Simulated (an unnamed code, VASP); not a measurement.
# Cross-check of MoS2 between VASP and the unnamed code, part 2 of 2

Wanted: the spread between two codes on one cell, functional and k mesh. The cell is taken from a series of runs on this material, whose earlier steps may have relaxed, scaled, displaced or heated it; both programs get it as it stands.

VASP 6.6.1 and the unnamed code.

So far: Set-up; VASP: zone-centre phonons, PBEsol.

## (3) the unnamed code: zone-centre phonons, PBEsol

Level of this step: the unnamed code beside VASP: Kohn-Sham DFT, plane waves, PBEsol (unnamed code).

The unnamed code runs on its PAW soft_1 files.

The same cell, functional and mesh now go to the unnamed code, which takes its cutoff from its data sets.

Contents of input.yaml:

```yaml
crystal:
  lattice:
    - [3.1406000642, 0.0, 0.0]
    - [-1.5703000321, 2.6654426499, 0.0]
    - [0.0, 0.0, 30.0]
  atoms:
    - { symbol: Mo, position: [0.3324740884, 0.6649481769, 0.3333333333] }
    - { symbol: S, position: [0.6670962891, 0.3341925783, 0.3856469332] }
    - { symbol: S, position: [0.6670962891, 0.3341925783, 0.2810197335] }
  periodic: [true, true, false]
kpoints:
  mp_grid: { grid: [12, 12, 1] }
hamiltonian:
  xc: pbesol
  pseudopotentials: { kind: paw, paw: { folder: soft_1 }, xc_functional: pbe }
scf:
  occupations: { method: fixed }
output:
  eigenvalues: true
phonons:
  method: dfpt
```

The run is started by

```sh
dft run input.yaml --threads 4 --pin off --max-ram 16384MiB --backend cpu --events-out ev --progress --plain --runs-dir out
```

Numbers of over 12 decimals in the logs are rounded to 6 here.

Log:

```text
zone centre: on kpoints.mp_grid the ground state, and the responses unless they are solved on pairs of k-points, stand on 43 of the mesh's 144 k-points, reduced under 2 symmetry operations, with k and −k counted as one. Each operation leaves every solved displacement unchanged or reverses it
Engine: dft, x86_64-unknown-linux-gnu
Pseudopotentials: kind: paw
Pseudopotential: Mo, paw, valence charge 14, recommended cutoff 420 eV (normal), soft_1/Mo.paw
Pseudopotential: S, paw, valence charge 6, recommended cutoff 420 eV (normal), soft_1/S.paw
Functional definition: PBEsol
  exchange = pbesol_x
  correlation = pbesol_c
Crystal: 3 atoms, lattice volume = 251.133 Å³
Basis set: ecut = 420 eV, 4881 PW (Γ), exchange–correlation on 48×48×432 points (8 copies of the dense FFT grid, shifted against one another)
Bands: 17, of which v1, the nominal top of the filled ones, is band 13 counted from 1 (12 counted from 0)
Symmetry: 4 space group operations
k-points: 43 of 144 (irreducible under 2 space group operations, time reversal used)
Non-local potential: Mo, projectors of the file, l = 0: 3, l = 1: 2, l = 2: 2, l = 3: 1
Non-local potential: S, projectors of the file, l = 0: 2, l = 1: 2, l = 2: 1
PAW form: soft (Blöchl's): semilocal exchange-correlation on the pseudo side does not see the compensation charge
PAW frozen core: Mo, regenerated for the run's functional, and the local potential with it (the file was generated under x = pbe(κ = 0.804, μ = 0.219515), c = pbe(β = 0.066725))
PAW frozen core: S, regenerated for the run's functional, and the local potential with it (the file was generated under x = pbe(κ = 0.804, μ = 0.219515), c = pbe(β = 0.066725))
PAW one-centre angular grid: Mo, 590 points (default); XC on 64 Gauss nodes
PAW one-centre angular grid: S, 110 points (default); XC on 64 Gauss nodes
Initial density: superposition of atomic densities (neutral atoms: chi_scale 0, normalization atom)
Initial wavefunctions: pseudopotential atomic-orbital guess
Functional: x = pbesol(κ = 0.804, μ = 0.123457), c = pbesol(β = 0.046)
SCF iter   1: F=—  HF=-6671.541841 eV  |F-HF|=—  |Δ(HF+E_count)|=         —  Δρ=3.91e-2  dr2=5.47e0  ethr=3.10e-3  ⟨swp⟩=7.5  Hψ=5356  notcnv=0  defer=61
preconditioner: auto → none  [insulator: Δε(μ)=1.810 eV  Ē_g=9.066 eV  n_scr=16 (ndim 8)  ℏωp=9.9 eV  f_vac=0.758  ε∞_Penn≈2.2]
SCF iter   2: F=—  HF=-6672.347539 eV  |F-HF|=—  |Δ(HF+E_count)|=   8.06e-1  Δρ=4.87e-2  dr2=1.70e1  ethr=3.10e-3  ⟨swp⟩=5.7  Hψ=2933  notcnv=0  defer=80  recentre
SCF iter   3: F=—  HF=-6670.475889 eV  |F-HF|=—  |Δ(HF+E_count)|=    1.87e0  Δρ=2.05e-2  dr2=1.66e0  ethr=3.10e-3  ⟨swp⟩=6.0  Hψ=2754  notcnv=0  defer=71
SCF iter   4: F=—  HF=-6670.165805 eV  |F-HF|=—  |Δ(HF+E_count)|=   3.10e-1  Δρ=5.48e-3  dr2=3.33e-2  ethr=3.10e-3  ⟨swp⟩=4.1  Hψ=2032  notcnv=0  defer=73
SCF iter   5: F=—  HF=-6670.160969 eV  |F-HF|=—  |Δ(HF+E_count)|=   4.84e-3  Δρ=1.72e-3  dr2=1.34e-2  ethr=1.28e-4  ⟨swp⟩=4.1  Hψ=1855  notcnv=0  defer=86
SCF iter   6: F=—  HF=-6670.158562 eV  |F-HF|=—  |Δ(HF+E_count)|=   2.41e-3  Δρ=2.50e-4  dr2=1.09e-4  ethr=5.15e-5  ⟨swp⟩=3.6  Hψ=1492  notcnv=0  defer=86
SCF iter   7: F=—  HF=-6670.158557 eV  |F-HF|=—  |Δ(HF+E_count)|=   4.92e-6  Δρ=3.62e-5  dr2=3.28e-6  ethr=4.18e-7  ⟨swp⟩=4.1  Hψ=1944  notcnv=0  defer=86
SCF iter   8: F=—  HF=-6670.158552 eV  |F-HF|=—  |Δ(HF+E_count)|=   5.14e-6  Δρ=1.22e-5  dr2=2.76e-7  ethr=1.26e-8  ⟨swp⟩=4.0  Hψ=1801  notcnv=0  defer=86
SCF iter   9: F=—  HF=-6670.158547 eV  |F-HF|=—  |Δ(HF+E_count)|=   4.75e-6  Δρ=1.51e-6  dr2=8.94e-9  ethr=1.06e-9  ⟨swp⟩=3.4  Hψ=1473  notcnv=0  defer=84
SCF iter  10: F=-6670.158547 eV  HF=-6670.158547 eV  |F-HF|=1.36e-11  |Δ(HF+E_count)|=  3.38e-10  Δρ=2.38e-7  dr2=9.73e-11  ethr=1.00e-12  ⟨swp⟩=21.0  Hψ=10896  notcnv=0
SCF 1 converged in 10 iterations: F = -6670.158547 eV  dr2 = 9.73e-11
  greatest PAW one-centre occupation: 0.999 electrons in one spin orbital (limit 2), on the Mo atom at site 0 (counted from 0), in its partial waves of l = 0
DFPT response loops at Γ: preconditioner auto → none (the input reference at scf.mixing.eps_inf says where Resta's filter doesn't serve); β = 0.50; Broyden in place of MSR1
SCF converged after 10 iterations
Free energy (F): -6670.158547 eV
Harris-Foulkes:  -6670.158547 eV  (|F-HF|=1.36e-11)
Internal energy: -6670.158547 eV  (E = F + TS)
E sigma→0 (E₀):  -6670.158547 eV
Fermi energy:    -5.917718 eV
--- Per-component energies (eV) ---
  E_band       = -576.151739
  E_kinetic    = 636.098614
  E_local      = -46118.277820  (includes V_loc(G=0)·N_el)
  E_nonlocal   = 219.161190
  E_hartree    = 22626.345381
  E_xc         = -352.383753
  E_vxc        = -385.875853  (∫ρ·V_xc dr)
  E_paw        = -4338.710126  (= ΣΔE_a)
  E_vpaw       = -179.949182  (= ΣTr[D̂ρ^β])
  E_aug_tail   = 0.000041  (compensation charges beyond the density's cutoff)
  E_ewald      = 20657.274727
  E_core_change = 0.333199  (= ΣΔE_core)
  E_smearing   = -0.000000  (= −TS)
  E_closure    = 0.000000  (closes the sum)
  Σ components = -6670.158547   (vs F -6670.158547, Δ=0.00e0)
--- Band table (eV; the first three rows and the last of 43) ---
  k-point 0: bands = [... 9 lower, -7.9034, -7.3795, -7.2357, -6.1328, -3.0102, -2.8948, -2.8017, -2.6109]
  k-point 1: bands = [... 9 lower, -8.2968, -7.5698, -7.0141, -6.1575, -3.0732, -2.9485, -2.9360, -2.8102]
  k-point 2: bands = [... 9 lower, -8.1411, -8.0118, -6.9832, -6.3240, -3.5170, -3.2363, -3.1841, -2.3667]
  k-point 42: bands = [... 9 lower, -9.2989, -9.0088, -7.6438, -6.3721, -3.6491, -2.9324, -2.7771, -1.0404]
--- Phonons (Γ-DFPT): 6 representative perturbations + reference, on 43 of 144 k-points (Σ response iterations 29) ---
  k mesh reduced under 2 symmetry operations, with k and −k counted as one. Each operation leaves every solved displacement unchanged or reverses it
  ASR residual: 5.652e-4 → 0.000e0 eV/Å²; symmetrization residual: 1.061e-5 eV/Å²
  ASR residual per site (eV/Å²): 5.65e-4 8.67e-5 8.67e-5
  Γ frequencies (cm⁻¹): 0.00 0.00 0.00 286.77 289.16 388.16 392.20 408.94 476.31
  non-analytic LO–TO correction: not included (Born effective charges unavailable; polar crystals: no LO–TO splitting at Γ)
```

Wall time 28 s (4 threads of Intel Xeon Platinum 8488C (Sapphire Rapids), shared host); peak memory 1.1 GiB.

## (4) Differences

Known differences besides the potentials themselves: fixed occupations in the unnamed code, narrow Gaussian smearing in VASP; the unnamed code cuts the interaction across the vacuum, VASP repeats the sheet without a dipole correction; the cutoff is 420 eV in the unnamed code and 500 eV in VASP; the unnamed code makes its cores anew for this functional, VASP keeps those of its PBE data sets. Total energies have different zeros and are not compared.

Both answers:

| quantity | unnamed code | VASP | difference |
| --- | --- | --- | --- |
| optical mode 1 (cm⁻¹) | 286.8 | 286.3 | +0.18 % |
| optical mode 2 (cm⁻¹) | 289.2 | 288.7 | +0.16 % |
| optical mode 3 (cm⁻¹) | 388.2 | 387.9 | +0.06 % |
| optical mode 4 (cm⁻¹) | 392.2 | 391.9 | +0.09 % |
| optical mode 5 (cm⁻¹) | 408.9 | 408.3 | +0.16 % |
| optical mode 6 (cm⁻¹) | 476.3 | 476.4 | -0.01 % |

Modes are paired by rising frequency, not by their patterns, so a pair may set unlike modes beside each other; they are those without the splitting of longitudinal modes. Where the cell holds vacuum, a pressure given here is an average over it and none of the material.

## (5) What came out

| Quantity | Value |
| --- | --- |
| r.m.s. difference of the optical zone-centre modes, each program's sorted by frequency (zone-centre phonons, PBEsol) | 0.42 cm⁻¹ |

In words: The r.m.s. difference of the optical zone-centre modes, each program's sorted by frequency is 0.42 cm⁻¹ (zone-centre phonons, PBEsol). How closely two codes agree says nothing of how well the functional describes the real material.

[Lines on the potential files, build, host, timing and source positions are cut from VASP's logs without a mark.]

[Logs are printed without paths, hosts, clocks, repeated set-up lines and the standing remarks that a program may print on its own settings, such as how far it seeks lower states.]

[Hosts, paths, dates, database ids (printed as entryN), source tags and the programs' standing remarks are cut or masked in the printed files.]

[VASP runs that did not converge can be left out without a line of their own.]
